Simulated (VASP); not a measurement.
Method: PBEsol GGA, VASP's PBE PAW potentials (set 64) (plane waves; VASP 6.6.1).

A VASP calculation is set up with these files.

### INCAR
```
# general
SYSTEM   = Se
PREC     = Accurate
ENCUT    = 400   # plane-wave cut-off (eV)
LREAL    = .False.   # projection in real space or not
LASPH    = .True.   # aspherical one-centre terms

# electronic loop
EDIFF    = 1E-8   # SCF stop (eV)
NELM     = 100   # most electronic steps
ALGO     = Normal   # blocked Davidson
LMAXMIX  = 4   # l cut-off of mixed one-centre charges

# smearing
ISMEAR   = 0   # Gaussian
SIGMA    = 0.01   # width (eV)

# functional
GGA      = PS

# ions
IBRION   = 8   # DFPT with symmetry
NSW      = 1   # most ionic steps

# output
LWAVE    = .False.
LCHARG   = .False.

# other
LEPSILON = .True.
```

**KPOINTS**
```
kpoints
0
G
11 11 8
```

### POSCAR
```
Se
1
    2.0216429672    -3.5015883226     0.0000000000
    2.0216429672     3.5015883226    -0.0000000000
    0.0000000000     0.0000000000     5.1265898404
Se
3
Direct
  0.0000000000   0.2483172001   0.6666670000
  0.7516827999   0.7516827999   0.0000000000
  0.2483172001   0.0000000000   0.3333330000
```

POTCAR, in this order: Se (PBE.64 set). Program: vasp_std.

The resulting files:

File OUTCAR:
```
 ion  position               nearest neighbor table
   1  0.000  0.248  0.667-   2 2.44   3 2.44
   2  0.752  0.752  0.000-   1 2.44   3 2.44
   3  0.248  0.000  0.333-   2 2.44   1 2.44
  LATTYP: Found a hexagonal cell.
 ALAT       =     4.0432859246
 C/A-ratio  =     1.2679266161
 Subroutine PRICEL returns:
 Original cell was already a primitive cell.
 Subroutine GETGRP returns: Found  6 space group operations
The static configuration has the point symmetry C_2 .
 The point group associated with its full space group is D_3 .
The dynamic configuration has the point symmetry C_2 .
 Subroutine INISYM returns: Found  6 space group operations
 Subroutine IBZKPT returns following result:
 Found    110 irreducible k-points:

 Following reciprocal coordinates:
            Coordinates               Weight
  0.000000  0.000000  0.000000      1.000000
  0.090909 -0.000000  0.000000      6.000000
  0.181818  0.000000  0.000000      6.000000
  0.272727 -0.000000  0.000000      6.000000
  0.363636  0.000000  0.000000      6.000000
  0.454545 -0.000000  0.000000      6.000000
  0.090909  0.090909  0.000000      6.000000
  0.181818  0.090909  0.000000     12.000000
  0.272727  0.090909  0.000000     12.000000
  0.363636  0.090909  0.000000     12.000000
  0.454545  0.090909  0.000000      6.000000
  0.181818  0.181818  0.000000      6.000000
  0.272727  0.181818  0.000000     12.000000
  0.363636  0.181818  0.000000     12.000000
  0.272727  0.272727  0.000000      6.000000
  0.363636  0.272727  0.000000      6.000000
  0.000000  0.000000  0.125000      2.000000
  0.090909 -0.000000  0.125000      6.000000
 -0.000000  0.090909  0.125000      6.000000
  0.181818  0.000000  0.125000      6.000000
  0.000000  0.181818  0.125000      6.000000
  0.272727 -0.000000  0.125000      6.000000
 -0.000000  0.272727  0.125000      6.000000
  0.363636  0.000000  0.125000      6.000000
  0.000000  0.363636  0.125000      6.000000
  0.454545 -0.000000  0.125000      6.000000
 -0.000000  0.454545  0.125000      6.000000
  0.090909  0.090909  0.125000     12.000000
  0.181818  0.090909  0.125000     12.000000
 -0.090909  0.272727  0.125000     12.000000
  0.272727  0.090909  0.125000     12.000000
 -0.090909  0.363636  0.125000     12.000000
  0.363636  0.090909  0.125000     12.000000
 -0.090909  0.454545  0.125000     12.000000
  0.454545  0.090909  0.125000     12.000000
  0.181818  0.181818  0.125000     12.000000
  0.272727  0.181818  0.125000     12.000000
 -0.181818  0.454545  0.125000     12.000000
  0.363636  0.181818  0.125000     12.000000
 -0.181818 -0.454545  0.125000     12.000000
 Subroutine IBZKPT_HF returns following result:
   k-points           NKPTS =    110   k-points in BZ     NKDIM =    110   number of bands    NBANDS=     13
   number of dos      NEDOS =    301   number of ions     NIONS =      3
   total plane-waves  NPLWV =  28224
   dimension x,y,z NGX =    28 NGY =   28 NGZ =   36
   dimension x,y,z NGXF=    56 NGYF=   56 NGZF=   72
   ions per type =               3
   PREC   = accura    normal or accurate (medium, high low for compatibility)
   ISTART =      0    job   : 0-new  1-cont  2-samecut
   ICHARG =      2    charge: 1-file 2-atom 10-const
   ISPIN  =      1    spin polarized calculation?
   LNONCOLLINEAR =      F non collinear calculations
   LSORBIT =      F    spin-orbit coupling
   INIWAV =      1    electr: 0-lowe 1-rand  2-diag
   ENCUT  =  400.0 eV  29.40 Ry    5.42 a.u.   6.59  6.59  8.36*2*pi/ulx,y,z
   NELM   =    100;   NELMIN=  2; NELMDL= -5     # of ELM steps
...
```

OSZICAR:
```
...
RMM:   3    -0.623721819051E+01   -0.50708E-02   -0.55542E-03  4586   0.226E-01
RMM:   4    -0.623740102982E+01   -0.18284E-03   -0.25828E-04  4724   0.422E-02
RMM:   5    -0.623740667278E+01   -0.56430E-05   -0.19223E-05  4594   0.779E-03
RMM:   6    -0.623740654603E+01    0.12675E-06   -0.21828E-06  4199   0.163E-03
RMM:   7    -0.623740647005E+01    0.75979E-07   -0.61197E-07  2918   0.372E-04
RMM:   8    -0.623740644120E+01    0.28846E-07   -0.11315E-06  2484   0.123E-04
RMM:   9    -0.623740642872E+01    0.12481E-07   -0.23618E-06  2267   0.759E-05
RMM:  10    -0.623740645648E+01   -0.27757E-07    0.85149E-07  2028   0.628E-05
RMM:  11    -0.623740645597E+01    0.51118E-09   -0.18130E-08  1702   0.621E-05
 Linear response to external field, progress :
  Direction:   1
       N       E                     dE             d eps       ncg     rms          rms(c)
RMM:   1    -0.371060670114E+01   -0.37106E+01   -0.26201E+01 14735   0.623E+00
RMM:   2    -0.429717386857E+01   -0.58657E+00   -0.88260E-02 11351   0.136E+00    0.443E+00
RMM:   3    -0.396104900853E+01    0.33612E+00   -0.66719E-01 11177   0.366E+00    0.218E+00
RMM:   4    -0.398596033102E+01   -0.24911E-01   -0.32368E-02 11521   0.998E-01    0.118E+00
RMM:   5    -0.405846586509E+01   -0.72506E-01   -0.19145E-02 11353   0.795E-01    0.176E-01
RMM:   6    -0.407674979513E+01   -0.18284E-01   -0.33419E-03 11877   0.173E-01    0.378E-02
RMM:   7    -0.407648710331E+01    0.26269E-03   -0.52847E-04 11964   0.491E-02    0.134E-02
RMM:   8    -0.407745024012E+01   -0.96314E-03   -0.11872E-04 12162   0.189E-02    0.265E-03
RMM:   9    -0.407756489864E+01   -0.11466E-03   -0.72354E-05 12767   0.389E-03    0.110E-03
RMM:  10    -0.407762979456E+01   -0.64896E-04    0.95116E-06 12841   0.184E-03    0.201E-04
RMM:  11    -0.407763521984E+01   -0.54253E-05   -0.94481E-06 13964   0.424E-04    0.910E-05
RMM:  12    -0.407763603131E+01   -0.81146E-06    0.18217E-05 14516   0.224E-04    0.185E-05
RMM:  13    -0.407763549883E+01    0.53248E-06    0.77923E-06 12529   0.151E-04    0.700E-06
 Linear response to external field, progress :
  Direction:   2
       N       E                     dE             d eps       ncg     rms          rms(c)
RMM:   1    -0.369625707850E+01   -0.36963E+01   -0.26057E+01 26426   0.623E+00
RMM:   2    -0.429709335130E+01   -0.60084E+00   -0.89272E-02 20381   0.136E+00    0.443E+00
RMM:   3    -0.396095211149E+01    0.33614E+00   -0.66642E-01 20115   0.366E+00    0.218E+00
RMM:   4    -0.398594992211E+01   -0.24998E-01   -0.32750E-02 20710   0.999E-01    0.118E+00
RMM:   5    -0.405849332064E+01   -0.72543E-01   -0.18382E-02 20419   0.796E-01    0.174E-01
RMM:   6    -0.407672603599E+01   -0.18233E-01   -0.63613E-04 21352   0.174E-01    0.371E-02
RMM:   7    -0.407653273886E+01    0.19330E-03   -0.70905E-04 21550   0.495E-02    0.135E-02
RMM:   8    -0.407743661911E+01   -0.90388E-03   -0.51379E-04 21848   0.187E-02    0.252E-03
RMM:   9    -0.407753674891E+01   -0.10013E-03   -0.29446E-04 22908   0.395E-03    0.111E-03
RMM:  10    -0.407759692255E+01   -0.60174E-04   -0.11451E-04 23364   0.188E-03    0.188E-04
RMM:  11    -0.407759748096E+01   -0.55840E-06   -0.65442E-05 25583   0.436E-04    0.845E-05
RMM:  12    -0.407759529830E+01    0.21827E-05   -0.74912E-06 27042   0.248E-04    0.171E-05
RMM:  13    -0.407759603549E+01   -0.73719E-06   -0.28320E-05 23134   0.183E-04    0.746E-06
 Linear response to external field, progress :
  Direction:   3
       N       E                     dE             d eps       ncg     rms          rms(c)
RMM:   1    -0.562362768383E+01   -0.56236E+01   -0.42052E+01  8933   0.720E+00
RMM:   2    -0.623213562467E+01   -0.60851E+00   -0.14169E-01  6919   0.159E+00    0.370E+00
RMM:   3    -0.604725164496E+01    0.18488E+00   -0.17998E-01  6925   0.245E+00    0.189E+00
RMM:   4    -0.617986204428E+01   -0.13261E+00   -0.13648E-01  6866   0.223E+00    0.287E-01
RMM:   5    -0.621900251370E+01   -0.39140E-01   -0.40384E-03  7106   0.446E-01    0.432E-02
RMM:   6    -0.622153422010E+01   -0.25317E-02   -0.33723E-04  7236   0.510E-02    0.296E-02
RMM:   7    -0.622328775631E+01   -0.17535E-02   -0.10419E-04  7137   0.325E-02    0.306E-03
RMM:   8    -0.622358963997E+01   -0.30188E-03   -0.75118E-05  7010   0.494E-03    0.154E-03
RMM:   9    -0.622362997818E+01   -0.40338E-04   -0.17948E-05  7512   0.207E-03    0.191E-04
RMM:  10    -0.622363136523E+01   -0.13871E-05   -0.80683E-06  7745   0.427E-04    0.457E-05
RMM:  11    -0.622363155823E+01   -0.19300E-06   -0.27123E-06  5851   0.133E-04    0.113E-05
RMM:  12    -0.622363142976E+01    0.12847E-06   -0.18915E-06  4022   0.861E-05    0.328E-06
 Linear response DOF=           2
 Linear response progress:
  Degree of freedom:   1/  2
       N       E                     dE             d eps       ncg     rms          rms(c)
RMM:   1    -0.821225892281E-01   -0.82123E-01    0.35298E-02 27785   0.176E+00
RMM:   2    -0.796886106294E-01    0.24340E-02   -0.33254E-03 19323   0.356E-01    0.864E-02
RMM:   3    -0.794938175623E-01    0.19479E-03   -0.12240E-04 20452   0.598E-02    0.493E-02
RMM:   4    -0.794009390656E-01    0.92878E-04   -0.63627E-05 20589   0.474E-02    0.869E-03
RMM:   5    -0.794308159028E-01   -0.29877E-04   -0.18718E-06 21653   0.790E-03    0.254E-03
RMM:   6    -0.794419484654E-01   -0.11133E-04    0.91618E-07 21182   0.254E-03    0.702E-04
RMM:   7    -0.794414007899E-01    0.54768E-06    0.30827E-06 21542   0.687E-04    0.215E-04
RMM:   8    -0.794409171314E-01    0.48366E-06    0.66610E-07 21731   0.241E-04    0.515E-05
RMM:   9    -0.794408794803E-01    0.37651E-07    0.13924E-07 23729   0.683E-05    0.109E-05
RMM:  10    -0.794409206040E-01   -0.41124E-07    0.16549E-08 28832   0.257E-05    0.441E-06
RMM:  11    -0.794409287869E-01   -0.81829E-08    0.14693E-08 29414   0.180E-05    0.105E-06
 Linear response progress:
  Degree of freedom:   2/  2
       N       E                     dE             d eps       ncg     rms          rms(c)
RMM:   1    -0.929477942721E-01   -0.92948E-01    0.45478E-02 29217   0.182E+00
RMM:   2    -0.882328467622E-01    0.47149E-02   -0.43995E-03 19288   0.427E-01    0.149E-01
RMM:   3    -0.880316635250E-01    0.20118E-03   -0.41661E-04 20253   0.960E-02    0.831E-02
RMM:   4    -0.880238545758E-01    0.78089E-05   -0.15888E-05 20822   0.283E-02    0.442E-02
RMM:   5    -0.880420107253E-01   -0.18156E-04   -0.76379E-06 20595   0.241E-02    0.427E-03
RMM:   6    -0.880334521190E-01    0.85586E-05   -0.63364E-06 21235   0.514E-03    0.845E-04
RMM:   7    -0.880343737514E-01   -0.92163E-06   -0.65085E-06 21514   0.122E-03    0.341E-04
RMM:   8    -0.880364509169E-01   -0.20772E-05   -0.14496E-06 21339   0.539E-04    0.784E-05
RMM:   9    -0.880363180534E-01    0.13286E-06   -0.16173E-06 23946   0.115E-04    0.396E-05
RMM:  10    -0.880362844454E-01    0.33608E-07   -0.96515E-07 24311   0.772E-05    0.656E-06
RMM:  11    -0.880363139729E-01   -0.29527E-07   -0.12755E-06 30780   0.321E-05    0.360E-06
RMM:  12    -0.880363343876E-01   -0.20415E-07   -0.12503E-06 30026   0.290E-05    0.126E-06
RMM:  13    -0.880363312816E-01    0.31060E-08   -0.12826E-06 29674   0.273E-05    0.428E-07
RMM:  14    -0.880363321431E-01   -0.86149E-09   -0.12790E-06 27670   0.271E-05    0.125E-07
RMM:  15    -0.880363315791E-01    0.56403E-09   -0.12677E-06 26906   0.270E-05    0.756E-08
 Linear response finished
```

File OUTCAR:
```
------------------------ aborting loop because EDIFF is reached ----------------------------------------

 HEAD OF MICROSCOPIC STATIC DIELECTRIC TENSOR (INDEPENDENT PARTICLE, excluding Hartree and local field effects)
 ------------------------------------------------------
          22.444736     0.000000     0.000000
           0.000000    22.444736     0.000000
           0.000000    -0.000000    32.100819
 ------------------------------------------------------

 MACROSCOPIC STATIC DIELECTRIC TENSOR (including local field effects in DFT)
 ------------------------------------------------------
          20.424106     0.000000     0.000000
           0.000000    20.424106     0.000000
           0.000000     0.000000    30.493405
 ------------------------------------------------------

 PIEZOELECTRIC TENSOR (including local field effects)  for field in x, y, z        (e  Angst)
          XX          YY          ZZ          XY          YZ          ZX
  --------------------------------------------------------------------------------
  x     2.41421    -2.41421    -0.00000     0.00000     0.59171     0.00000
  y     0.00000     0.00000     0.00000    -2.41421     0.00000    -0.59171
  z     0.00000     0.00000     0.00000    -0.00001     0.00000    -0.00000

 PIEZOELECTRIC TENSOR (including local field effects)  for field in x, y, z        (C/m^2)
          XX          YY          ZZ          XY          YZ          ZX
  --------------------------------------------------------------------------------
  x     0.53291    -0.53291    -0.00000     0.00000     0.13061     0.00000
  y     0.00000     0.00000     0.00000    -0.53291     0.00000    -0.13061
  z     0.00000     0.00000     0.00000    -0.00000     0.00000    -0.00000

 BORN EFFECTIVE CHARGES (including local field effects) (in |e|, cummulative output)
 ---------------------------------------------------------------------------------
 ion    1
    1    -0.82931     1.43641    -0.92468
    2     1.43641     0.82931     0.53386
    3    -1.42544     0.82298    -0.00000
 ion    2
    1     1.65863     0.00000     0.00000
    2     0.00000    -1.65863    -1.06773
    3     0.00000    -1.64596    -0.00000
 ion    3
    1    -0.82931    -1.43641     0.92468
    2    -1.43641     0.82931     0.53386
    3     1.42544     0.82298    -0.00000

   1 f  =    6.084855 THz    38.232271 2PiTHz  202.968914 cm-1    25.164927 meV
             X         Y         Z           dx          dy          dz
      0.502009  0.869505  3.417728     0.151687   -0.098696   -0.774293
      3.039268  0.000000  0.000000    -0.161154   -0.082008    0.351378
      0.502009 -0.869505  1.708862     0.009718    0.180576    0.422914

   2 f  =    6.084855 THz    38.232271 2PiTHz  202.968914 cm-1    25.164927 meV
             X         Y         Z           dx          dy          dz
      0.502009  0.869505  3.417728    -0.098610   -0.151519    0.041301
      3.039268  0.000000  0.000000    -0.081923    0.161321   -0.691208
      0.502009 -0.869505  1.708862     0.180661   -0.009550    0.649906

   3 f  =    5.637782 THz    35.423228 2PiTHz  188.056161 cm-1    23.315982 meV
             X         Y         Z           dx          dy          dz
      0.502009  0.869505  3.417728    -0.288675   -0.500000   -0.000000
      3.039268  0.000000  0.000000     0.577350   -0.000000    0.000000
      0.502009 -0.869505  1.708862    -0.288675    0.500000    0.000000

   4 f  =    4.102501 THz    25.776774 2PiTHz  136.844704 cm-1    16.966573 meV
             X         Y         Z           dx          dy          dz
      0.502009  0.869505  3.417728    -0.300723    0.458624   -0.228388
      3.039268  0.000000  0.000000     0.547179    0.030939    0.014428
      0.502009 -0.869505  1.708862    -0.247159   -0.489523    0.213960

   5 f  =    4.102501 THz    25.776774 2PiTHz  136.844704 cm-1    16.966573 meV
             X         Y         Z           dx          dy          dz
      0.502009  0.869505  3.417728     0.458598    0.300254    0.115200
      3.039268  0.000000  0.000000     0.030912   -0.547647   -0.255389
      0.502009 -0.869505  1.708862    -0.489549    0.246690    0.140190

   6 f  =    3.770581 THz    23.691256 2PiTHz  125.773028 cm-1    15.593861 meV
             X         Y         Z           dx          dy          dz
      0.502009  0.869505  3.417728    -0.500000    0.288675    0.000073
      3.039268  0.000000  0.000000    -0.000000   -0.577350    0.000073
      0.502009 -0.869505  1.708862     0.500000    0.288675    0.000073

   7 f/i=    0.000477 THz     0.002998 2PiTHz    0.015913 cm-1     0.001973 meV
             X         Y         Z           dx          dy          dz
      0.502009  0.869505  3.417728    -0.000063    0.000037   -0.577350
      3.039268  0.000000  0.000000    -0.000000   -0.000073   -0.577350
      0.502009 -0.869505  1.708862     0.000063    0.000037   -0.577350

   8 f/i=    0.001940 THz     0.012190 2PiTHz    0.064716 cm-1     0.008024 meV
             X         Y         Z           dx          dy          dz
      0.502009  0.869505  3.417728     0.042899   -0.575847    0.000013
      3.039268  0.000000  0.000000     0.043146   -0.575486   -0.000022
      0.502009 -0.869505  1.708862     0.043335   -0.575879    0.000010

   9 f/i=    0.001940 THz     0.012190 2PiTHz    0.064716 cm-1     0.008024 meV
             X         Y         Z           dx          dy          dz
      0.502009  0.869505  3.417728     0.575628    0.043354    0.000019
      3.039268  0.000000  0.000000     0.575989    0.043108    0.000002
      0.502009 -0.869505  1.708862     0.575595    0.042918   -0.000020

 MACROSCOPIC STATIC DIELECTRIC TENSOR IONIC CONTRIBUTION
 ------------------------------------------------------
           4.538848     0.000000    -0.000000
           0.000000     4.538848    -0.000000
          -0.000000    -0.000000     4.411395
 ------------------------------------------------------

 ELASTIC MODULI CONTR FROM IONIC RELAXATION (kBar)
 Direction    XX          YY          ZZ          XY          YZ          ZX
 --------------------------------------------------------------------------------
 XX        -425.1581   -189.9154   -360.3769      0.0000    164.8082     -0.0000
...
```
(Selected blocks of OUTCAR.)

**OUTCAR**
```
 val. band max:        3.7691131573   @ k =   0.3636   0.2727   0.5000

 cond. band min:       4.3703074622   @ k =   0.3636   0.2727   0.5000


 Fermi energy:         3.8307806552

 k-point     1 :       0.0000    0.0000    0.0000
  band No.  band energies     occupation
      1     -12.3481      2.00000
      2      -8.2545      2.00000
      3      -8.2545      2.00000
      4       0.0272      2.00000
      5       0.2561      2.00000
      6       0.2561      2.00000
      7       1.8088      2.00000
      8       1.8088      2.00000
      9       3.1660      2.00000
     10       5.1427      0.00000
     11       5.1427      0.00000
     12       5.7501      0.00000
     13       9.9667      0.00000

 k-point     2 :       0.0909   -0.0000    0.0000
  band No.  band energies     occupation
      1     -12.2915      2.00000
      2      -8.2790      2.00000
      3      -8.2403      2.00000
      4      -0.4496      2.00000
      5      -0.0056      2.00000
      6       0.2765      2.00000
      7       1.9176      2.00000
      8       2.1911      2.00000
      9       3.1566      2.00000
     10       4.9921      0.00000
     11       5.1223      0.00000
     12       5.7452      0.00000
     13       9.8887      0.00000

 k-point     3 :       0.1818    0.0000    0.0000
  band No.  band energies     occupation
      1     -12.1288      2.00000
      2      -8.3653      2.00000
      3      -8.2007      2.00000
      4      -1.1354      2.00000
      5      -0.4390      2.00000
      6       0.0921      2.00000
      7       2.0765      2.00000
      8       2.5003      2.00000
      9       2.9313      2.00000
     10       5.0184      0.00000
     11       5.1494      0.00000
     12       5.8512      0.00000
     13       9.4201      0.00000

 k-point     4 :       0.2727   -0.0000    0.0000
  band No.  band energies     occupation
      1     -11.8848      2.00000
      2      -8.5341      2.00000
      3      -8.1460      2.00000
...
```

The dielectric response may not be converged in the k-mesh; for small gaps it tends to come out too large. The band edges are the extrema on this k-mesh only, so the gap between them can be too wide. Tensors are in the Cartesian frame of the cell as typed. Without a dispersion term in the relaxation, distances and binding between the weakly bound layers, chains or molecules are unreliable, and so is what depends on them.

The compound is Se in the trig structure. It was relaxed first, which changed the volume by -11 %.
